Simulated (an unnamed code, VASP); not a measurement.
## Cu (111) in two plane-wave programs

Aim: how closely do two programs agree when they are given the same cell, functional and k mesh? Of the first pair: The cell is taken from a series of runs on this material, whose earlier steps may have relaxed, scaled, displaced or heated it; both programs get it as it stands.

Calculated with the unnamed code; plane waves, with VASP 6.6.1 beside it; PBE.

## (1) The structure

The cell holds 7 atoms: 7 Cu. Its edges and angles: a = 2.553 Å, b = 2.553 Å, c = 30.505 Å, α = 90.0°, β = 90.0°, γ = 60.0°. Vacuum lies along c.

As a file:

```cif
data_structure
_symmetry_space_group_name_H-M 'P 1'
_symmetry_Int_Tables_number 1
_cell_length_a 2.5527
_cell_length_b 2.5527
_cell_length_c 30.5054
_cell_angle_alpha 90.000
_cell_angle_beta 90.000
_cell_angle_gamma 60.000
_cell_volume 172.14
loop_
_atom_site_label
_atom_site_type_symbol
_atom_site_fract_x
_atom_site_fract_y
_atom_site_fract_z
_atom_site_occupancy
Cu1 Cu 0.00000 0.00000 0.29503 1
Cu2 Cu 0.33333 0.33333 0.36335 1
Cu3 Cu 0.66667 0.66667 0.43168 1
Cu4 Cu 0.00000 0.00000 0.50053 1
Cu5 Cu 0.33333 0.33333 0.56936 1
Cu6 Cu 0.66667 0.66667 0.63795 1
Cu7 Cu 0.00000 0.00000 0.70639 1
```

## (2) the unnamed code: single point, PBE, pair 1

The unnamed code runs on its default PAW (the set named soft_2) files.

A single point takes one fixed geometry, so differences don't come from the geometry; what else differs is listed under the comparison.

input.yaml

```yaml
crystal:
  lattice:
    - [2.5526554801, 0.0, 0.0]
    - [1.27632774, 2.2106644929, 0.0]
    - [0.0, 0.0, 30.5054068306]
  atoms:
    - { symbol: Cu, position: [0.0, 0.0, 0.2950296664] }
    - { symbol: Cu, position: [0.3333333333, 0.3333333333, 0.3633531109] }
    - { symbol: Cu, position: [0.6666666667, 0.6666666667, 0.4316765555] }
    - { symbol: Cu, position: [0.0, 0.0, 0.5005268758] }
    - { symbol: Cu, position: [0.3333333333, 0.3333333333, 0.5693644507] }
    - { symbol: Cu, position: [0.6666666667, 0.6666666667, 0.6379475185] }
    - { symbol: Cu, position: [0.0, 0.0, 0.7063930935] }
kpoints:
  mp_grid: { grid: [14, 14, 1] }
hamiltonian:
  xc: pbe
scf:
  occupations: { method: fermi_dirac, width: 0.1 }
efield:
  axis: 3
  dipole_correction: true
  ramp_width: 0.05
output:
  forces: true
  write_potential: true
  write_density: true
  volumetric_format: npy
```

Launch:

```bash
$ dft run input.yaml --threads 4 --pin off --max-ram 8192MiB --backend cpu --events-out ev --progress --plain --runs-dir out
```

Numbers of over 12 decimals in the logs are rounded to 6 here.

Log:

```text
Engine: dft, aarch64-unknown-linux-gnu
Pseudopotentials: kind: paw
Pseudopotential: Cu, paw, valence charge 19, recommended cutoff 420 eV (normal), Cu.paw
Functional definition: PBE
  parameter kappa = 0.804
  parameter beta = 0.066725
  exchange = pbe_x(kappa = kappa, mu = beta*pi^2/3)
  correlation = pbe_c(beta = beta)
Crystal: 7 atoms, lattice volume = 172.144 Å³
Basis set: ecut = 420 eV, 3443 PW (Γ), exchange–correlation on 36×36×432 points (8 copies of the dense FFT grid, shifted against one another)
Bands: 80, of which v1, the nominal top of the filled ones, is band 67 counted from 1 (66 counted from 0)
Symmetry: 6 space group operations
Space group: P3m1 (ITA 156), of the structure as read, at distance tolerance 5.6e-5 Å
k-points: 24 of 196 (time reversal used)
Non-local potential: Cu, projectors of the file, l = 0: 3, l = 1: 2, l = 2: 3, l = 3: 1
PAW form: soft (Blöchl's): semilocal exchange-correlation on the pseudo side does not see the compensation charge
PAW one-centre angular grid: Cu, 590 points (default); XC on 64 Gauss nodes
Initial density: superposition of atomic densities (neutral atoms: chi_scale 0, normalization atom), corrected by the library's trained network
Initial wavefunctions: pseudopotential atomic-orbital guess
Functional: x = pbe(κ = 0.804, μ = 0.219515), c = pbe(β = 0.066725)
SCF iter   1: F=—  HF=-46375.304746 eV  |F-HF|=—  |Δ(HF+E_count)|=         —  Δρ=1.37e-3  dr2=2.13e-2  ethr=1.77e-3  p=-0.000 e·Å  D=-8.86e-5 V/Å  ΔV_dip=0.00 eV  dr2_dipole=2.84e-7  V_vac-E_F(+/−)=4.76/4.76 eV  ⟨swp⟩=7.7  Hψ=7816  notcnv=0  defer=46
efield: sawtooth ramp at fractional position 0.9757 (placed from the atoms, in the widest stretch of the axis that holds none; the zero of the levels goes with the place), width 0.0500; the density the first Hamiltonian is built on has a dipole p = -0.000 e·Å; the dipole correction subtracts the counter field D = -8.86e-5 V/Å, which shifts the + side's vacuum level by +0.00 eV against the − side's; the planar-averaged density in the ramp window peaks in size at 6.4e-5 e/Å³
preconditioner: auto → LDOS  [metal: Δε(μ)=0.044 eV  Ē_g=8.859 eV  σ=0.100 eV  W_gap=0.11  n_scr=24 (ndim 8)  ℏωp=24.8 eV  f_vac=0.495  D(μ)=2.72/eV (n_scr^D=16)  β→1.0]
SCF iter   2: F=—  HF=-46375.309855 eV  |F-HF|=—  |Δ(HF+E_count)|=   5.11e-3  Δρ=3.08e-3  dr2=1.22e-2  ethr=1.60e-5  p=-0.000 e·Å  D=-8.35e-5 V/Å  ΔV_dip=0.00 eV  dr2_dipole=4.30e-8  V_vac-E_F(+/−)=4.83/4.83 eV  ⟨swp⟩=2.7  Hψ=4017  notcnv=0  defer=74
SCF iter   3: F=—  HF=-46375.307738 eV  |F-HF|=—  |Δ(HF+E_count)|=   2.12e-3  Δρ=4.32e-4  dr2=4.09e-4  ethr=9.16e-6  p=-0.000 e·Å  D=-1.01e-4 V/Å  ΔV_dip=0.00 eV  dr2_dipole=1.10e-7  V_vac-E_F(+/−)=4.81/4.81 eV  ⟨swp⟩=2.0  Hψ=2674  notcnv=0  defer=74
SCF iter   4: F=—  HF=-46375.307800 eV  |F-HF|=—  |Δ(HF+E_count)|=   6.16e-5  Δρ=4.23e-4  dr2=4.05e-4  ethr=3.07e-7  p=-0.000 e·Å  D=-9.29e-5 V/Å  ΔV_dip=0.00 eV  dr2_dipole=4.03e-8  V_vac-E_F(+/−)=4.81/4.81 eV  ⟨swp⟩=2.9  Hψ=3483  notcnv=0  defer=74
SCF iter   5: F=—  HF=-46375.307806 eV  |F-HF|=—  |Δ(HF+E_count)|=   5.71e-6  Δρ=1.59e-4  dr2=3.58e-5  ethr=3.04e-7  p=-0.000 e·Å  D=-9.30e-5 V/Å  ΔV_dip=0.00 eV  dr2_dipole=5.39e-9  V_vac-E_F(+/−)=4.82/4.81 eV  ⟨swp⟩=2.0  Hψ=2614  notcnv=0  defer=74
SCF iter   6: F=—  HF=-46375.307813 eV  |F-HF|=—  |Δ(HF+E_count)|=   7.16e-6  Δρ=7.27e-5  dr2=6.46e-6  ethr=2.69e-8  p=-0.000 e·Å  D=-9.12e-5 V/Å  ΔV_dip=0.00 eV  dr2_dipole=1.44e-11  V_vac-E_F(+/−)=4.82/4.82 eV  ⟨swp⟩=2.0  Hψ=2740  notcnv=0  defer=74
SCF iter   7: F=—  HF=-46375.307816 eV  |F-HF|=—  |Δ(HF+E_count)|=   2.72e-6  Δρ=2.84e-5  dr2=1.74e-6  ethr=4.86e-9  p=-0.000 e·Å  D=-8.96e-5 V/Å  ΔV_dip=0.00 eV  dr2_dipole=3.11e-12  V_vac-E_F(+/−)=4.82/4.82 eV  ⟨swp⟩=2.0  Hψ=2676  notcnv=0  defer=74
SCF iter   8: F=—  HF=-46375.307817 eV  |F-HF|=—  |Δ(HF+E_count)|=   9.96e-7  Δρ=2.78e-5  dr2=1.04e-6  ethr=1.31e-9  p=-0.000 e·Å  D=-8.81e-5 V/Å  ΔV_dip=0.00 eV  dr2_dipole=7.05e-10  V_vac-E_F(+/−)=4.82/4.82 eV  ⟨swp⟩=2.0  Hψ=2713  notcnv=0  defer=74
SCF iter   9: F=—  HF=-46375.307816 eV  |F-HF|=—  |Δ(HF+E_count)|=   1.59e-7  Δρ=8.33e-6  dr2=1.37e-7  ethr=7.81e-10  p=-0.000 e·Å  D=-8.72e-5 V/Å  ΔV_dip=0.00 eV  dr2_dipole=2.48e-10  V_vac-E_F(+/−)=4.82/4.82 eV  ⟨swp⟩=2.1  Hψ=2719  notcnv=0  defer=74
SCF iter  10: F=-46375.307817 eV  HF=-46375.307817 eV  |F-HF|=1.63e-7  |Δ(HF+E_count)|=   1.10e-7  Δρ=3.10e-6  dr2=1.41e-8  ethr=7.52e-11  p=-0.000 e·Å  D=-8.69e-5 V/Å  ΔV_dip=0.00 eV  dr2_dipole=8.93e-11  V_vac-E_F(+/−)=4.82/4.82 eV  ⟨swp⟩=19.1  Hψ=16606  notcnv=0
SCF 1 converged in 10 iterations: F = -46375.307817 eV  dr2 = 1.41e-8
  greatest PAW one-centre occupation: 1.000 electrons in one spin orbital (limit 2), on the Cu atom at site 6 (counted from 0), in its partial waves of l = 0
WARN: The output density's exchange-correlation potential varies sharply where the density is thin. Do not read a vacuum level from v_tot or v_xc, or from such a field of the output density. On a cell that repeats whose density bears no net charge and no dipole along the vacuum's axis use v_es (v_loc + v_h of the components); under efield.dipole_correction with no amplitude use v_es + v_field, which holds any externa [...]
SCF converged after 10 iterations
Free energy (F): -46375.307817 eV
Harris-Foulkes:  -46375.307817 eV  (|F-HF|=1.63e-7)
Internal energy: -46375.221023 eV  (E = F + TS)
E sigma→0 (E₀):  -46375.264420 eV
Entropy (-TS):   -0.086794 eV (-12.399 meV/atom)
Fermi energy:    5.568949 eV
Dipole field:    D = -0.000101 V/Å  (p = -0.000096 e·Å, saw-weighted, corrected)
Work function:   Φ+ = 4.8244 eV   Φ− = 4.8213 eV
Levels:          The Fermi level and band energies are counted from a zero that moves with the ramp; work functions are not
--- Per-component energies (eV) ---
  E_band       = -3989.325307
  E_kinetic    = 2098.336104
  E_local      = -423793.395486  (includes V_loc(G=0)·N_el)
  E_nonlocal   = 2732.703828
  E_hartree    = 209474.452593
  E_xc         = -624.719967
  E_vxc        = -805.967857  (∫ρ·V_xc dr)
  E_paw        = -11643.929172  (= ΣΔE_a)
  E_vpaw       = -3169.922583  (= ΣTr[D̂ρ^β])
  E_aug_tail   = 0.001930  (compensation charges beyond the density's cutoff)
  E_efield     = 0.000000  (sawtooth field / dipole correction)
  E_vefield    = -0.000040  (∫n·V_field dr)
  E_ewald      = 175381.329147
  E_smearing   = -0.086794  (= −TS)
  E_closure    = 0.000000  (closes the sum)
  Σ components = -46375.307817   (vs F -46375.307817, Δ=0.00e0)
--- Forces (eV/Å), atoms counted from 1 ---
  atom   1  Cu    -0.00000000     0.00000000    -0.01499338
  atom   2  Cu     0.00000000    -0.00000000    -0.01800357
  atom   3  Cu    -0.00000000    -0.00000000     0.03166318
  atom   4  Cu    -0.00000000     0.00000000    -0.00006384
  atom   5  Cu    -0.00000000     0.00000000     0.00053137
  atom   6  Cu    -0.00000000     0.00000000     0.00050385
  atom   7  Cu     0.00000000     0.00000000     0.00036360
  max |Σ_I F_I| component: 1.20e-6 eV/Å
--- Band table (eV; the first three rows and the last of 24) ---
  k-point 0: bands = [... 63 lower, 3.8285, 3.8285, 3.9771, 3.9771, 4.0163, 4.0163, 4.8097, 5.1514, ... 9 higher]
  k-point 1: bands = [... 63 lower, 3.7569, 3.8295, 3.8585, 3.9780, 4.0191, 4.2359, 5.1930, 5.6141, ... 9 higher]
  k-point 2: bands = [... 63 lower, 3.7344, 3.8304, 3.9801, 4.0266, 4.1317, 4.8055, 5.9260, 6.5605, ... 9 higher]
  k-point 23: bands = [... 63 lower, 8.2740, 8.3007, 8.4916, 8.7876, 9.1881, 9.5967, 10.1319, 10.3951, ... 9 higher]
```

Run time: 13 s. Hardware: 4 threads of Arm Neoverse V1, shared host; peak memory 0.7 GiB.

## (3) VASP: single point, PBE, pair 1

The same cell, functional, mesh and smearing now go to VASP, with its own data sets.

Lines of VASP's logs that name or quote its potential files are left out.

INCAR

```
SYSTEM = Cu
PREC = Accurate
ENCUT = 520
EDIFF = 1E-06
NELM = 120
ISMEAR = -1
SIGMA = 0.1
LREAL = .FALSE.
ALGO = Normal
GGA = PE
NBANDS = 47
LASPH = .TRUE.
LORBIT = 11
LWAVE = .FALSE.
LCHARG = .FALSE.
ISIF = 2
LDIPOL = .TRUE.
IDIPOL = 3
DIPOL = 0.5 0.5 0.501
LVHAR = .TRUE.
GGA_COMPAT = .FALSE.
NELMDL = -8
KPAR = 2
```

POSCAR

```
Cu
1.0
    2.5526554801      0.0000000000      0.0000000000
    1.2763277400      2.2106644929      0.0000000000
    0.0000000000      0.0000000000     30.5054068306
Cu
7
Direct
    0.0000000000      0.0000000000      0.2950296664
    0.3333333333      0.3333333333      0.3633531109
    0.6666666667      0.6666666667      0.4316765555
    0.0000000000      0.0000000000      0.5005268758
    0.3333333333      0.3333333333      0.5693644507
    0.6666666667      0.6666666667      0.6379475185
    0.0000000000      0.0000000000      0.7063930935
```

KPOINTS

```
Automatic mesh
0
Gamma
14 14 1
0 0 0
```

Potentials, in the order of the species: Cu (PBE family, release 64).

Launch:

```bash
$ mpirun -np 2 vasp_std
```

Log:

```text
[banner, memory and clock lines left out]
running    2 mpi-ranks, on    1 nodes
 distrk:  each k-point on    1 cores,    2 groups
 distr:  one band on    1 cores,    1 groups

 POSCAR found type information on POSCAR Cu
 POSCAR found :  1 types and       7 ions
 LDA part: xc-table for (Slater+PW92), standard interpolation
 POSCAR, INCAR and KPOINTS ok, starting setup
 FFT: planning ... GRIDC
 FFT: planning ... GRID_SOFT
 FFT: planning ... GRID
 WAVECAR not read
 entering main loop
       N       E                     dE             d eps       ncg     rms          rms(c)
DAV:   1     0.695829523900E+03    0.69583E+03   -0.34019E+04  2256   0.230E+03
DAV:   2     0.529865294264E+02   -0.64284E+03   -0.62405E+03  2256   0.447E+02
DAV:   3    -0.281758749128E+02   -0.81162E+02   -0.75871E+02  2368   0.210E+02
DAV:   4    -0.311339887193E+02   -0.29581E+01   -0.29180E+01  2566   0.537E+01
DAV:   5    -0.312055409691E+02   -0.71552E-01   -0.71529E-01  2606   0.676E+00
DAV:   6    -0.312088124651E+02   -0.32715E-02   -0.32713E-02  2931   0.120E+00
DAV:   7    -0.312089843046E+02   -0.17184E-03   -0.17184E-03  2964   0.242E-01
DAV:   8    -0.312089907578E+02   -0.64532E-05   -0.64532E-05  2772   0.397E-02    0.200E+01
DAV:   9    -0.279474856018E+02    0.32615E+01   -0.69529E+01  2550   0.129E+02    0.108E+01
DAV:  10    -0.252359711071E+02    0.27115E+01   -0.12967E+01  2568   0.620E+01    0.205E+00
DAV:  11    -0.253454898193E+02   -0.10952E+00   -0.31020E+00  2728   0.550E+01    0.222E+00
DAV:  12    -0.261733847755E+02   -0.82789E+00   -0.97001E+00  3030   0.843E+01    0.578E+00
DAV:  13    -0.252308183856E+02    0.94257E+00   -0.59848E+00  3744   0.495E+01    0.136E+00
DAV:  14    -0.252226275677E+02    0.81908E-02   -0.18674E-01  3431   0.121E+01    0.995E-01
[...]
DAV:  24    -0.252063832233E+02   -0.50120E-04   -0.31131E-05  2973   0.160E-01    0.642E-03
DAV:  25    -0.252064461582E+02   -0.62935E-04   -0.10164E-05  2580   0.456E-02    0.527E-03
DAV:  26    -0.252064709203E+02   -0.24762E-04   -0.46365E-06  2190   0.419E-02    0.249E-03
DAV:  27    -0.252064909635E+02   -0.20043E-04   -0.21475E-06  1607   0.268E-02    0.139E-03
DAV:  28    -0.252065001412E+02   -0.91777E-05   -0.12866E-06  1467   0.175E-02    0.100E-03
DAV:  29    -0.252065016524E+02   -0.15112E-05   -0.25656E-07  1457   0.764E-03    0.423E-04
DAV:  30    -0.252065037375E+02   -0.20851E-05   -0.31022E-07  1353   0.692E-03    0.556E-04
DAV:  31    -0.252065045118E+02   -0.77430E-06   -0.10929E-07  1415   0.551E-03
   1 F= -.25206505E+02 E0= -.25163883E+02  d E =-.852434E-01
```

From OUTCAR (step 3):

```text
ion  position               nearest neighbor table
   1  0.000  0.000  0.295-   2 2.55   2 2.55   2 2.55
   2  0.333  0.333  0.363-   1 2.55   1 2.55   1 2.55   3 2.55   3 2.55   3 2.55
   3  0.667  0.667  0.432-   2 2.55   2 2.55   2 2.55   4 2.57   4 2.57   4 2.57
   4  0.000  0.000  0.501-   5 2.57   5 2.57   5 2.57   3 2.57   3 2.57   3 2.57
   5  0.333  0.333  0.569-   6 2.56   6 2.56   6 2.56   4 2.57   4 2.57   4 2.57
   6  0.667  0.667  0.638-   7 2.56   7 2.56   7 2.56   5 2.56   5 2.56   5 2.56
   7  0.000  0.000  0.706-   6 2.56   6 2.56   6 2.56

  LATTYP: Found a hexagonal cell.
 ALAT       =     2.5526554801
 C/A-ratio  =    11.9504598519

 Subroutine GETGRP returns: Found  6 space group operations
 (whereof  6 operations were pure point group operations)

The static configuration has the point symmetry C_3v.

 Found     24 irreducible k-points:

   k-points           NKPTS =     24   k-points in BZ     NKDIM =     24   number of bands    NBANDS=     47

   dimension x,y,z NGX =    20 NGY =   20 NGZ =  240
   dimension x,y,z NGXF=    40 NGYF=   40 NGZF=  480

   ENCUT  =  520.0 eV  38.22 Ry    6.18 a.u.   4.75  4.75 56.72*2*pi/ulx,y,z

   NELECT =      77.0000    total number of electrons

 k-points in reciprocal lattice and weights: Automatic mesh
   0.00000000  0.00000000  0.00000000       0.005
   0.07142857 -0.00000000  0.00000000       0.031
   0.14285714 -0.00000000  0.00000000       0.031
   0.21428571 -0.00000000  0.00000000       0.031
   0.28571429 -0.00000000  0.00000000       0.031
   0.35714286 -0.00000000  0.00000000       0.031
   0.42857143 -0.00000000  0.00000000       0.031
   0.50000000 -0.00000000  0.00000000       0.015
   0.14285714  0.07142857  0.00000000       0.031
[...]
-0.42857143  0.28571429  0.00000000       0.031
  -0.35714286  0.28571429  0.00000000       0.031

 dipolmoment           0.000000      0.000000      0.000078 electrons x Angstroem

 average (electrostatic) potential at core
       1 -69.8328       2 -70.0962       3 -70.0715       4 -70.0869       5 -70.0680
       6 -70.0916       7 -69.8310

 E-fermi :   1.1721

 k-point     1 :       0.0000    0.0000    0.0000
  band No.  band energies     occupation
    ...
     39      -0.4578      2.00000
     40      -0.4190      2.00000
     41      -0.4190      2.00000
     42       0.4269      1.99884
     43       0.7821      1.96031
     44       5.2947      0.00000
     45       5.6370      0.00000
     46       5.9578      0.00000
     47       6.7135      0.00000

 k-point     2 :       0.0714   -0.0000    0.0000
  band No.  band energies     occupation
    ...
     39      -0.4569      2.00000
     40      -0.4162      2.00000
     41      -0.1814      2.00000
     42       0.8008      1.95234
     43       1.2345      0.69774
     44       5.4062      0.00000
     45       5.7858      0.00000
     46       6.0944      0.00000
     47       6.8599      0.00000

 k-point     3 :       0.1429   -0.0000    0.0000
  band No.  band energies     occupation
    ...
     37      -0.6026      2.00000
     38      -0.4548      2.00000
     39      -0.4088      2.00000
     40      -0.2919      2.00000
     41       0.3943      1.99916
     42       1.5302      0.05421
     43       2.1746      0.00009
     44       5.7337      0.00000
     45       6.2319      0.00000
     46       6.5205      0.00000
    ...

  Total        0.1574469      0.1574469      0.3071123     -0.0000000      0.0000000      0.0000000
  in kB        1.4653889      1.4653889      2.8583539     -0.0000000      0.0000000      0.0000000
  external PRESSURE =       1.9297106 kB  Pullay stress =       0.0000000 kB

  energy-cutoff  :      520.00
  volume of cell :      172.14
      direct lattice vectors                 reciprocal lattice vectors
     2.552655480  0.000000000  0.000000000     0.391748909 -0.226176338  0.000000000
     1.276327740  2.210664493  0.000000000     0.000000000  0.452352676  0.000000000
     0.000000000  0.000000000 30.505406831     0.000000000  0.000000000  0.032781074

 POSITION                                       TOTAL-FORCE (eV/Angst)
 -----------------------------------------------------------------------------------
      0.00000      0.00000      9.00000         0.000000      0.000000     -0.035140
      1.27633      0.73689     11.08423        -0.000000     -0.000000     -0.018922
      2.55266      1.47378     13.16847        -0.000000     -0.000000      0.031155
      0.00000      0.00000     15.26878         0.000000      0.000000      0.000921
      1.27633      0.73689     17.36869         0.000000      0.000000      0.001753
      2.55266      1.47378     19.46085         0.000000      0.000000      0.001637
      0.00000      0.00000     21.54881         0.000000      0.000000      0.018595
 -----------------------------------------------------------------------------------
    total drift:                                0.000000      0.000000      0.004389

  FREE ENERGIE OF THE ION-ELECTRON SYSTEM (eV)
  ---------------------------------------------------
  free  energy   TOTEN  =       -25.2065045118 eV

  energy  without entropy=      -25.1212611029  energy(sigma->0) =      -25.16388281

 vacuum level on the upper side and lower side of the slab         5.970         5.967

 total charge
# of ion       s       p       d       tot
------------------------------------------
    1        0.454   0.294   9.184   9.932
    2        0.445   0.378   9.180  10.003
    3        0.447   0.384   9.172  10.003
    4        0.446   0.379   9.172   9.998
    5        0.447   0.383   9.172  10.001
    6        0.444   0.376   9.180  10.000
    7        0.453   0.293   9.184   9.931
--------------------------------------------------
tot          3.137   2.486  64.244  69.867

[... 3 further parts left out ...]
```

This run has no spin polarisation. Its electron count is odd, so without a moment it is a metal by construction.

## (4) Differences

Known differences besides the potentials themselves: the data sets hold 133 valence electrons in the unnamed code (on its default PAW (the set named soft_2) files) and 77 in VASP; the cutoff is 420 eV in the unnamed code and 520 eV in VASP. Total energies have different zeros and are not compared.

Both answers:

| quantity | unnamed code | VASP | difference |
| --- | --- | --- | --- |
| work function, lower of the two faces (eV) | 4.82 | 4.79 | +0.03 |
| work function, higher of the two faces (eV) | 4.82 | 4.80 | +0.03 |

The largest component of a force difference here is 20 meV/Å. Where the cell holds vacuum, a pressure given here is an average over it and none of the material.

[end of part 1 of 2]

[Lines on the potential files, build, host, timing and source positions are cut from VASP's logs without a mark.]

[Logs are printed without paths, hosts, clocks, repeated set-up lines and the standing remarks that a program may print on its own settings, such as how far it seeks lower states.]

[Hosts, paths, dates, database ids (printed as entryN), source tags and the programs' standing remarks are cut or masked in the printed files.]

[VASP runs that did not converge can be left out without a line of their own.]
